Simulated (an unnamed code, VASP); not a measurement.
# Cross-check of MoSeS (2H-MoSSe, 1 layer) between VASP and the unnamed code

One calculation is typed for both programs; each brings its own data sets. How far apart do they land? Of the first pair: The structure shown is the start of the unnamed-code relaxation below; VASP solves that cell, so the two are compared at the walk's first step.

Method: plane waves, with VASP 6.6.1 beside it; PBE, in the unnamed code.

**1. Starting point**

The cell holds 3 atoms: 1 Se, 1 Mo and 1 S. Its edges and angles: a = 3.250 Å, b = 3.250 Å, c = 20.393 Å, α = 90.0°, β = 90.0°, γ = 120.0°. Vacuum lies along c.

Structure file:

```cif
data_structure
_symmetry_space_group_name_H-M 'P 1'
_symmetry_Int_Tables_number 1
_cell_length_a 3.2500
_cell_length_b 3.2500
_cell_length_c 20.3931
_cell_angle_alpha 90.000
_cell_angle_beta 90.000
_cell_angle_gamma 120.000
_cell_volume 186.54
loop_
_atom_site_label
_atom_site_type_symbol
_atom_site_fract_x
_atom_site_fract_y
_atom_site_fract_z
_atom_site_occupancy
Se1 Se 0.33333 0.66667 0.41681 1
Mo2 Mo 0.00000 0.00000 0.50549 1
S3 S 0.33333 0.66667 0.58319 1
```

**2. The unnamed code: relaxation, PBE**

The unnamed code runs on its default PAW (the set named soft_2) files.

The two programs are compared at the cell with which this relaxation starts, whose forces are those of its first step.

Input file input.yaml:

```yaml
crystal:
  lattice:
    - [3.25, 0.0, 0.0]
    - [-1.625, 2.8145825623, 0.0]
    - [0.0, 0.0, 20.3930713782]
  atoms:
    - { symbol: Se, position: [0.3333333333, 0.6666666667, 0.4168082307] }
    - { symbol: Mo, position: [0.0, 0.0, 0.5054866565] }
    - { symbol: S, position: [0.3333333333, 0.6666666667, 0.5831917693] }
kpoints:
  mp_grid: { grid: [12, 12, 1] }
hamiltonian:
  xc: pbe
scf:
  occupations: { method: fermi_dirac, width: 0.05 }
  convergence: { dr2_threshold: 1.0e-08 }
efield:
  axis: 3
  dipole_correction: true
  ramp_position: 0.97
  ramp_width: 0.04
relax:
  f_tol: 0.01
  cell: { fix: [c, alpha, beta] }
output:
  write_potential: true
  write_density: true
  volumetric_format: npy
```

The run is started by

```
> dft run input.yaml --threads 4 --pin off --max-ram 8192MiB --backend cpu --events-out ev --progress --plain --runs-dir out
```

Numbers of over 12 decimals in the logs are rounded to 6 here.

Output:

```text
Warning: relax.cell: scf.convergence.dr2_threshold = 1e-8 eV is looser than the 3e-10 eV advised for a relaxation that steers and ends on the stress (1e-10 eV for each atom of the cell: 3). What an SCF threshold leaves in a stress goes as its square root, and in the free energy as the threshold itself, and one threshold admits the most on a small cell: [figures from the program's tests cut] Set scf.convergence.dr2_threshold to 3e-10 eV or tighter. The threshold is an SCF's pass mark: one that does not reach it within its budget of iterations ends unconverged, or closes short of it on a stop that the run arms, and scf.convergence.dr2_threshold's page says what that costs each kind of run
Engine: dft, aarch64-unknown-linux-gnu
Pseudopotentials: kind: paw
Pseudopotential: Se, paw, valence charge 16, recommended cutoff 420 eV (normal), Se.paw
Pseudopotential: Mo, paw, valence charge 14, recommended cutoff 420 eV (normal), Mo.paw
Pseudopotential: S, paw, valence charge 6, recommended cutoff 420 eV (normal), S.paw
Functional definition: PBE
  parameter kappa = 0.804
  parameter beta = 0.066725
  exchange = pbe_x(kappa = kappa, mu = beta*pi^2/3)
  correlation = pbe_c(beta = beta)
Crystal: 3 atoms, lattice volume = 186.543 Å³
Basis set: ecut = 420 eV, 3705 PW (Γ), exchange–correlation on 48×48×288 points (8 copies of the dense FFT grid, shifted against one another)
Bands: 22, of which v1, the nominal top of the filled ones, is band 18 counted from 1 (17 counted from 0)
Symmetry: 6 space group operations
Space group: P3m1 (ITA 156), of the structure as read, at distance tolerance 5.7e-5 Å
k-points: 19 of 144 (time reversal used)
Non-local potential: Se, projectors of the file, l = 0: 2, l = 1: 2, l = 2: 3, l = 3: 1
Non-local potential: Mo, projectors of the file, l = 0: 3, l = 1: 2, l = 2: 2, l = 3: 1
Non-local potential: S, projectors of the file, l = 0: 2, l = 1: 2, l = 2: 2
PAW form: soft (Blöchl's): semilocal exchange-correlation on the pseudo side does not see the compensation charge
PAW one-centre angular grid: Se, 590 points (default); XC on 64 Gauss nodes
PAW one-centre angular grid: Mo, 590 points (default); XC on 64 Gauss nodes
PAW one-centre angular grid: S, 110 points (default); XC on 64 Gauss nodes
Initial density: superposition of atomic densities (neutral atoms: chi_scale 0, normalization atom), corrected by the library's trained network
Initial wavefunctions: pseudopotential atomic-orbital guess
Functional: x = pbe(κ = 0.804, μ = 0.219515), c = pbe(β = 0.066725)
SCF iter   1: F=—  HF=-11329.396886 eV  |F-HF|=—  |Δ(HF+E_count)|=         —  Δρ=4.14e-3  dr2=1.85e-1  ethr=1.77e-3  p=-0.064 e·Å  D=-6.18e-2 V/Å  ΔV_dip=1.26 eV  dr2_dipole=4.72e-2  V_vac-E_F(+/−)=5.46/4.20 eV  ⟨swp⟩=8.7  Hψ=2291  notcnv=0
efield: sawtooth ramp at fractional position 0.9700 (set: `efield.ramp_position`, or a place that a band, a saddle search or an elastic batch's reference lends), width 0.0400; the density the first Hamiltonian is built on has a dipole p = -0.064 e·Å; the dipole correction subtracts the counter field D = -6.18e-2 V/Å, which shifts the + side's vacuum level by +1.26 eV against the − side's; the planar-averaged density in the ramp window peaks in size at 2.1e-5 e/Å³
preconditioner: auto → none  [insulator: Δε(μ)=1.397 eV  Ē_g=7.530 eV  σ=0.050 eV  W_gap=1.00  n_scr=12 (ndim 8)  ℏωp=11.5 eV  f_vac=0.661  D(μ)=0.00/eV (n_scr^D=0)  ε∞_Penn≈3.3]
SCF iter   2: F=—  HF=-11329.910495 eV  |F-HF|=—  |Δ(HF+E_count)|=   5.14e-1  Δρ=1.74e-2  dr2=5.66e0  ethr=5.15e-4  p=0.092 e·Å  D=8.95e-2 V/Å  ΔV_dip=-1.83 eV  dr2_dipole=1.49e0  V_vac-E_F(+/−)=4.16/5.99 eV  ⟨swp⟩=4.4  Hψ=1045  notcnv=0  recentre
SCF iter   3: F=—  HF=-11329.383950 eV  |F-HF|=—  |Δ(HF+E_count)|=   5.27e-1  Δρ=2.08e-3  dr2=5.70e-3  ethr=5.15e-4  p=-0.043 e·Å  D=-4.22e-2 V/Å  ΔV_dip=0.86 eV  dr2_dipole=9.01e-4  V_vac-E_F(+/−)=5.30/4.44 eV  ⟨swp⟩=3.9  Hψ=826  notcnv=0
SCF iter   4: F=—  HF=-11329.388484 eV  |F-HF|=—  |Δ(HF+E_count)|=   4.53e-3  Δρ=8.64e-4  dr2=2.06e-3  ethr=1.58e-5  p=-0.041 e·Å  D=-4.01e-2 V/Å  ΔV_dip=0.82 eV  dr2_dipole=3.61e-5  V_vac-E_F(+/−)=5.24/4.42 eV  ⟨swp⟩=2.6  Hψ=918  notcnv=0
SCF iter   5: F=—  HF=-11329.388136 eV  |F-HF|=—  |Δ(HF+E_count)|=   3.48e-4  Δρ=3.22e-4  dr2=7.43e-4  ethr=5.72e-6  p=-0.040 e·Å  D=-3.87e-2 V/Å  ΔV_dip=0.79 eV  dr2_dipole=1.83e-5  V_vac-E_F(+/−)=5.22/4.43 eV  ⟨swp⟩=2.0  Hψ=544  notcnv=0
SCF iter   6: F=—  HF=-11329.388077 eV  |F-HF|=—  |Δ(HF+E_count)|=   5.91e-5  Δρ=3.21e-4  dr2=2.80e-4  ethr=2.06e-6  p=-0.041 e·Å  D=-3.95e-2 V/Å  ΔV_dip=0.80 eV  dr2_dipole=1.21e-6  V_vac-E_F(+/−)=5.25/4.45 eV  ⟨swp⟩=2.0  Hψ=521  notcnv=0
[...]
SCF iter   5: F=—  HF=-11329.494331 eV  |F-HF|=—  |Δ(HF+E_count)|=   2.03e-6  Δρ=8.09e-6  dr2=1.14e-7  ethr=1.16e-8  p=-0.038 e·Å  D=-3.73e-2 V/Å  ΔV_dip=0.76 eV  dr2_dipole=1.69e-8  V_vac-E_F(+/−)=5.22/4.46 eV  ⟨swp⟩=2.0  Hψ=515  notcnv=0
SCF iter   6: F=-11329.494331 eV  HF=-11329.494331 eV  |F-HF|=1.60e-9  |Δ(HF+E_count)|=   9.57e-9  Δρ=2.04e-6  dr2=2.97e-9  ethr=2.78e-11  p=-0.038 e·Å  D=-3.73e-2 V/Å  ΔV_dip=0.76 eV  dr2_dipole=2.68e-12  V_vac-E_F(+/−)=5.22/4.46 eV  ⟨swp⟩=8.3  Hψ=3070  notcnv=0
SCF 5 converged in 6 iterations: F = -11329.494331 eV  dr2 = 2.97e-9
relax step   5: F+E_penalty+E_count = -11329.49433130 eV  Δ(F+E_penalty+E_count) = -5.082e-5 eV  max|allowed force component| = 1.894e-3 eV/Å  Δτ_max = 0.0017 Å  P = -0.003 GPa  Ω = 186.694 Å³  energy of the carried Pulay correction = -5.387e-6 eV  fix = [c, alpha, beta]  reactions: c -0.003 GPa  (6 SCF iters, accepted)
Initial wavefunctions: pseudopotential atomic-orbital guess (no wavefunctions were taken with the density)
iter 1 solved again at ethr=1.84e-7 eV; its pass at ethr=3.10e-3 eV (dr2=6.61e-5 eV) is discarded
SCF iter   1: F=—  HF=-11329.493730 eV  |F-HF|=—  |Δ(HF+E_count)|=         —  Δρ=5.81e-5  dr2=1.39e-7  ethr=1.84e-7  p=-0.038 e·Å  D=-3.73e-2 V/Å  ΔV_dip=0.76 eV  dr2_dipole=7.56e-12  V_vac-E_F(+/−)=5.22/4.46 eV  ⟨swp⟩=4.4  Hψ=3827  notcnv=0
efield: sawtooth ramp at fractional position 0.9700 (set: `efield.ramp_position`, or a place that a band, a saddle search or an elastic batch's reference lends), width 0.0400; the density the first Hamiltonian is built on has a dipole p = -0.038 e·Å; the dipole correction subtracts the counter field D = -3.73e-2 V/Å, which shifts the + side's vacuum level by +0.76 eV against the − side's; the planar-averaged density in the ramp window peaks in size at 8.9e-6 e/Å³
SCF iter   2: F=—  HF=-11329.494091 eV  |F-HF|=—  |Δ(HF+E_count)|=   3.60e-4  Δρ=2.90e-5  dr2=4.23e-8  ethr=3.85e-10  p=-0.038 e·Å  D=-3.73e-2 V/Å  ΔV_dip=0.76 eV  dr2_dipole=3.73e-10  V_vac-E_F(+/−)=5.22/4.46 eV  ⟨swp⟩=3.1  Hψ=865  notcnv=0
SCF iter   3: F=—  HF=-11329.494326 eV  |F-HF|=—  |Δ(HF+E_count)|=   2.35e-4  Δρ=9.81e-6  dr2=7.05e-7  ethr=1.18e-10  p=-0.038 e·Å  D=-3.73e-2 V/Å  ΔV_dip=0.76 eV  dr2_dipole=7.97e-8  V_vac-E_F(+/−)=5.22/4.46 eV  ⟨swp⟩=3.4  Hψ=788  notcnv=0  recentre
SCF iter   4: F=—  HF=-11329.494334 eV  |F-HF|=—  |Δ(HF+E_count)|=   7.69e-6  Δρ=1.93e-6  dr2=3.06e-8  ethr=1.18e-10  p=-0.038 e·Å  D=-3.73e-2 V/Å  ΔV_dip=0.76 eV  dr2_dipole=7.46e-9  V_vac-E_F(+/−)=5.22/4.46 eV  ⟨swp⟩=2.9  Hψ=667  notcnv=0
SCF iter   5: F=-11329.494337 eV  HF=-11329.494334 eV  |F-HF|=2.87e-6  |Δ(HF+E_count)|=   5.20e-7  Δρ=1.28e-6  dr2=3.71e-9  ethr=2.78e-11  p=-0.038 e·Å  D=-3.73e-2 V/Å  ΔV_dip=0.76 eV  dr2_dipole=2.06e-10  V_vac-E_F(+/−)=5.22/4.46 eV  ⟨swp⟩=8.8  Hψ=2867  notcnv=0
SCF 6 converged in 5 iterations: F = -11329.494337 eV  dr2 = 3.71e-9
relax step   6: F+E_penalty+E_count = -11329.49433714 eV  Δ(F+E_penalty+E_count) = -5.833e-6 eV  max|allowed force component| = 1.929e-3 eV/Å  Δτ_max = 0.0000 Å  P = -0.002 GPa  Ω = 186.694 Å³  fix = [c, alpha, beta]  reactions: c -0.002 GPa  stress off target by 2.24e-3 GPa on what of the cell is left free  SCF on the basis re-selected at this cell (its energy is not comparable with the rows above)  (5 SCF iters)
basis re-selected at this cell: Δ(F+E_penalty+E_count) = -5.833e-6 eV, ΔP = +0.000 GPa vs the last step (what re-selecting the basis moved, of the pressure what is left beyond the Pulay correction that the steps carried, after the strain that the cell walked since its last selection, with what the two solves' SCF thresholds leave and, on support functions, any second-order correction that the steps lacked; it is no m [...]
WARN: The input density's exchange-correlation potential varies sharply where the density is thin. Do not read a vacuum level from v_tot or v_xc, or from such a field of the output density. On a cell that repeats whose density bears no net charge and no dipole along the vacuum's axis use v_es (v_loc + v_h of the components); under efield.dipole_correction with no amplitude use v_es + v_field, which holds any external [...]
SCF converged after 5 iterations
Free energy (F): -11329.494337 eV
Harris-Foulkes:  -11329.494334 eV  (|F-HF|=2.87e-6)
Internal energy: -11329.494337 eV  (E = F + TS)
E sigma→0 (E₀):  -11329.494337 eV
Entropy (-TS):   -0.000000 eV (-0.000 meV/atom)
Fermi energy:    0.305502 eV
Dipole field:    D = -0.037323 V/Å  (p = -0.038508 e·Å, saw-weighted, corrected)
Work function:   Φ+ = 5.2245 eV   Φ− = 4.4634 eV
Levels:          The Fermi level and band energies are counted from a zero that moves with the ramp; work functions are not
--- Per-component energies (eV) ---
  E_band       = -911.564459
  E_kinetic    = 666.463217
  E_local      = -29954.457033  (includes V_loc(G=0)·N_el)
  E_nonlocal   = -424.520647
  E_hartree    = 14573.036314
  E_xc         = -385.123270
  E_vxc        = -415.061757  (∫ρ·V_xc dr)
  E_paw        = -5712.751286  (= ΣΔE_a)
  E_vpaw       = 70.198683  (= ΣTr[D̂ρ^β])
  E_aug_tail   = -0.000555  (compensation charges beyond the density's cutoff)
  E_efield     = 0.000719  (sawtooth field / dipole correction)
  E_vefield    = -0.271032  (∫n·V_field dr)
  E_ewald      = 9907.858203
  E_smearing   = -0.000000  (= −TS)
  E_closure    = 0.000000  (closes the sum)
  Σ components = -11329.494337   (vs F -11329.494337, Δ=0.00e0)
--- Forces (eV/Å), atoms counted from 1 ---
  atom   1  Se     0.00000000     0.00000000    -0.00012889
  atom   2  Mo     0.00000000     0.00000000     0.00193109
  atom   3  S      0.00000000     0.00000000    -0.00179665
  max |Σ_I F_I| component: 5.56e-6 eV/Å
--- Stress (GPa, compression-positive) ---
       -0.002237       0.000000      -0.000000
       -0.000000      -0.002237       0.000000
        0.000000       0.000000      -0.002182
  P = ⅓ Tr σ = -0.0022 GPa (-0.022 kbar)
--- Band table (eV; the first three rows and the last of 19) ---
  k-point 0: bands = [... 14 lower, -2.3826, -1.6929, -1.6929, -0.4949, 2.3051, 2.3051, 2.6279, 2.6279]
  k-point 1: bands = [... 14 lower, -2.6079, -1.8258, -1.5963, -0.5319, 2.1228, 2.2552, 2.3942, 2.5648]
  k-point 2: bands = [... 14 lower, -2.7365, -2.0534, -1.6234, -0.7365, 1.6252, 2.0626, 2.1480, 2.8601]
  k-point 18: bands = [... 14 lower, -3.9434, -3.3672, -2.5845, -0.5067, 1.0597, 2.3422, 2.8022, 4.0905]
--- Relaxed structure (5 steps of the walk, 4 accepted, 1 SCFs on fresh bases) ---
  F+E_penalty+E_count = -11329.49433714 eV   max|allowed force component| = 1.929e-3 eV/Å   (the final SCF, on the basis selected at the relaxed cell)
  cell:  # Å, volume = 186.6944 Å³
    - [3.251315, 0, 0]
    - [-1.625657, 2.815721, 0]
    - [0, 0, 20.3930713782]
  atoms:
    - { symbol: Se, position: [0.333333, 0.666667, 0.421149] }
    - { symbol: Mo, position: [3.648591461061611e-19, -3.700743415524894e-17, 0.504701] }
    - { symbol: S, position: [0.333333, 0.666667, 0.579636] }
```

It took 11 s on 4 threads of Arm Neoverse V2, shared host; peak memory 0.46 GiB.

In the SCF lines HF is the Harris–Foulkes energy and dr2 the Hartree energy of the density residual, in eV; the loop may stop once dr2 is under the threshold and the program's other checks hold. Hψ counts applications of the Hamiltonian.

(Continued in part 2 of 2.)

[Lines on the potential files, build, host, timing and source positions are cut from VASP's logs without a mark.]

[Logs are printed without paths, hosts, clocks, repeated set-up lines and the standing remarks that a program may print on its own settings, such as how far it seeks lower states.]

[Hosts, paths, dates, database ids (printed as entryN), source tags and the programs' standing remarks are cut or masked in the printed files.]

[VASP runs that did not converge can be left out without a line of their own.]
